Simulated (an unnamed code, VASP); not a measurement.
# ZnGaAsSe (GaAs/ZnSe(110) interface) in two plane-wave programs, part 2 of 2

One calculation is typed for both programs; each brings its own data sets. How far apart do they land? Of the first pair: The structure shown is the start of the unnamed-code relaxation below; VASP solves that cell, so the two are compared at the walk's first step.

VASP 6.6.1 and the unnamed code.

So far. Step 3 (VASP: single point, PBEsol, start cell, pair 1): The run ends at a pressure of -0.05 GPa, with forces up to 0.53 eV/Å.

### Step 6. VASP: single point, PBEsol, cell relaxed in part, pair 2

Level of this step: PBEsol; plane waves and PAW (Ga_d, As, Zn, Se) (VASP).

The same cell, functional, mesh and smearing now go to VASP, with its own data sets.

The input, INCAR:

```
SYSTEM = ZnGaAsSe
PREC = Accurate
ENCUT = 500
EDIFF = 1E-06
NELM = 120
ISMEAR = -1
SIGMA = 0.01
LREAL = Auto
ALGO = Normal
GGA = PS
NBANDS = 168
LORBIT = 11
LWAVE = .FALSE.
LCHARG = .FALSE.
ISIF = 2
LASPH = .TRUE.
GGA_COMPAT = .FALSE.
EFERMI = MIDGAP
KPAR = 4
```

The input, POSCAR:

```
ZnGaAsSe
1.0
    3.9972746340      0.0000000000      0.0000000000
    0.0000000000      5.6530000000      0.0000000000
    0.0000000000      0.0000000000     31.9288026415
Ga As Zn Se
8 8 8 8
Direct
    0.0000000000      0.0002439772      0.0021704401
    0.5000000000      0.5152696361      0.0628385517
    0.0000000000      0.0130851681      0.1253902272
    0.5000000000      0.5131450375      0.1884399277
    0.0000000000      0.0131450375      0.2507959672
    0.5000000000      0.5130851681      0.3138456677
    0.0000000000      0.0152696361      0.3763973431
    0.5000000000      0.5002439772      0.4370654547
    0.5000000000      0.7548881507      0.9993370632
    0.0000000000      0.2645803299      0.0627606553
    0.5000000000      0.7627754649      0.1257620429
    0.0000000000      0.2629564963      0.1881062169
    0.5000000000      0.7629564963      0.2511296780
    0.0000000000      0.2627754649      0.3134738519
    0.5000000000      0.7645803299      0.3764752395
    0.0000000000      0.2548881507      0.4398988316
    0.0000000000      0.9984721547      0.5002237631
    0.5000000000      0.4851653525      0.5639637482
    0.0000000000      0.9868010240      0.6264984939
    0.5000000000      0.4869077942      0.6883205122
    0.0000000000      0.9869077942      0.7509153827
    0.5000000000      0.4868010240      0.8127374010
    0.0000000000      0.9851653525      0.8752721467
    0.5000000000      0.4984721547      0.9390121317
    0.5000000000      0.7428701685      0.5020148177
    0.0000000000      0.2370446509      0.5642914705
    0.5000000000      0.7378731591      0.6260509368
    0.0000000000      0.2379214354      0.6886759674
    0.5000000000      0.7379214354      0.7505599275
    0.0000000000      0.2378731591      0.8131849581
    0.5000000000      0.7370446509      0.8749444243
    0.0000000000      0.2428701685      0.9372210771
```

The input, KPOINTS:

```
Automatic mesh
0
Gamma
8 6 1
0 0 0
```

Potentials, in the order of the species: Ga_d, As, Zn and Se (PBE family, release 64).

Launch:

```console
$ mpirun -np 4 vasp_std
```

The program printed:

```text
[banner, memory and clock lines left out]
running    4 mpi-ranks, on    1 nodes
[...]
[... a notice as in an earlier step ...]

 LDA part: xc-table for (Slater+PW92), standard interpolation
 POSCAR, INCAR and KPOINTS ok, starting setup
[...]
entering main loop
       N       E                     dE             d eps       ncg     rms          rms(c)
DAV:   1     0.334594795261E+04    0.33459E+04   -0.11421E+05  6872   0.219E+03
DAV:   2     0.689273774653E+03   -0.26567E+04   -0.25686E+04  6720   0.639E+02
DAV:   3    -0.459656761898E+02   -0.73524E+03   -0.69135E+03  8280   0.238E+02
DAV:   4    -0.124807425152E+03   -0.78842E+02   -0.77075E+02  7512   0.749E+01
[...]
DAV:  16    -0.126749526737E+03   -0.63280E-05   -0.26683E-05  8048   0.504E-02    0.901E-03
DAV:  17    -0.126749527024E+03   -0.28785E-06   -0.10435E-05  7520   0.322E-02    0.451E-03
DAV:  18    -0.126749527244E+03   -0.22000E-06   -0.32884E-06  5120   0.129E-02
   1 F= -.12674953E+03 E0= -.12674953E+03  d E =-.351736E-12
```

Parts of OUTCAR (step 6):

```text
  Total        0.0834167      0.2690211      0.8814169      0.0000000      0.0000000      0.0000000
  in kB        0.1852414      0.5974083      1.9573404      0.0000000      0.0000000      0.0000000
  external PRESSURE =       0.9133300 kB  Pullay stress =       0.0000000 kB

 POSITION                                       TOTAL-FORCE (eV/Angst)
 -----------------------------------------------------------------------------------
      0.00000      0.00138      0.06930         0.000000      0.002318     -0.001881
      1.99864      2.91282      2.00636         0.000000      0.001807      0.000754
      0.00000      0.07397      4.00356         0.000000     -0.000945      0.002301
      1.99864      2.90081      6.01666         0.000000     -0.000344     -0.001134
      0.00000      0.07431      8.00761         0.000000     -0.000344      0.001134
      1.99864      2.90047     10.02072         0.000000     -0.000945     -0.002301
      0.00000      0.08632     12.01792         0.000000      0.001807     -0.000754
      1.99864      2.82788     13.95498         0.000000      0.002318      0.001881
      1.99864      4.26738     31.90764         0.000000      0.005559      0.001452
      0.00000      1.49567      2.00387         0.000000     -0.001598     -0.001206
      1.99864      4.31197      4.01543         0.000000     -0.000630     -0.000482
      0.00000      1.48649      6.00601         0.000000     -0.001820      0.001972
      1.99864      4.31299      8.01827         0.000000     -0.001820     -0.001972
      0.00000      1.48547     10.00884         0.000000     -0.000630      0.000482
[...]
-----------------------------------------------------------------------------------
    total drift:                                0.000000     -0.002833     -0.000178

  FREE ENERGIE OF THE ION-ELECTRON SYSTEM (eV)
  ---------------------------------------------------
  free  energy   TOTEN  =      -126.7495272445 eV

  energy  without entropy=     -126.7495272445  energy(sigma->0) =     -126.74952724

[... 1 part as in an earlier step ...]

[... 2 further parts left out ...]
[key lines of the parts left out:]
E-fermi :   3.2827
```

The run ends at a pressure of 0.09 GPa, with forces up to 0.016 eV/Å.

### Step 7. Side by side

What differs besides the data sets and the points named for the pairs above, as far as they apply: the data sets hold 448 valence electrons in the unnamed code (on its default PAW (the set named soft_2) files) and 288 in VASP; the cutoff is 420 eV in the unnamed code and 500 eV in VASP (PREC = Accurate, projectors in real space). Total energies have different zeros and are not compared.

The two programs side by side:

```tsv
quantity	unnamed code	VASP	difference
pressure (GPa)	-0.10	0.09	-0.19
gap on the k mesh (eV)	0.489	0.497	-0.007
```

The largest component of a force difference here is 10 meV/Å. A gap on the mesh is an upper bound, since the band edges may lie between its points.

### Step 8. What came out

```
r.m.s. force difference (single point, PBEsol, start cell, pair 1)                   : 2.1 meV/Å
difference in gap on the k mesh (single point, PBEsol, cell relaxed in part, pair 2) : -0.0072 eV
```

What this shows: The r.m.s. force difference is 2.1 meV/Å (single point, PBEsol, start cell, pair 1), within the 12 meV/Å picked in this series as the mark of a large difference. The data sets hold unlike numbers of valence electrons (448 in the unnamed code and 288 in VASP), so part of the differences may come from the potentials. How closely two codes agree says nothing of how well the functional describes the real material.

[Lines on the potential files, build, host, timing and source positions are cut from VASP's logs without a mark.]

[Logs are printed without paths, hosts, clocks, repeated set-up lines and the standing remarks that a program may print on its own settings, such as how far it seeks lower states.]

[Hosts, paths, dates, database ids (printed as entryN), source tags and the programs' standing remarks are cut or masked in the printed files.]

[VASP runs that did not converge can be left out without a line of their own.]
